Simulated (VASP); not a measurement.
Level of theory: PBE GGA with D3 dispersion (Becke-Johnson damping), VASP's PBE PAW potentials (set 64) (plane waves; VASP).

A VASP calculation is set up with these files.

**KPOINTS**
```
Automatic
0
G
  11 11 1
```

File POSCAR:
```
C on Ni
1.0
  2.4600000000   0.0000000000   0.0000000000
 -1.2300000000   2.1304220000   0.0000000000
  0.0000000000   0.0000000000  23.9968190000
Ni C
4 2
Cart
  0.0000000000   0.0000000000   7.4999898071
  1.2300012300   0.7101399565   9.5322804082
 -0.0000012300   1.4202820435  11.5645470125
  0.0000000000   0.0000000000  13.5968136168
 -0.0000012300   1.4202820435  16.4968291929
  0.0000000000   0.0000000000  16.4968291929
```

**INCAR**
```
ALGO = Normal
DIPOL = 0.5 0.5 0.5
EDIFF = 1E-5
EDIFFG = -0.03
ENCUT = 450
GGA = PE
IBRION = 2
IDIPOL = 3
ISIF = 2
ISMEAR = 1
ISPIN = 2
IVDW = 12
LASPH = .True.
LCHARG = .False.
LDIPOL = .True.
LMAXMIX = 4
LORBIT = 10
LREAL = Auto
LWAVE = .True.
MAGMOM = 0.7 0.7 0.7 0.7 0.0 0.0
NELM = 100
NELMIN = 4
NSW = 70
PREC = Normal
SIGMA = 0.1
SYMPREC = 1E-4
SYSTEM = C on Ni
```

POTCAR, in this order: Ni C (PBE.64 set). Program: vasp_std.

Question: What will the output report for the number of irreducible k-points (NKPTS), largest plane-wave count, number of space-group operations, FFT grid (NGX, NGY, NGZ)?

Answer: 
```yaml
number of irreducible k-points (NKPTS): 16
largest_plane_wave_count: 2765
number_of_space_group_operations: 6
FFT grid (NGX, NGY, NGZ): 14 × 14 × 126
```

The cell is a stack of two materials on one in-plane lattice.
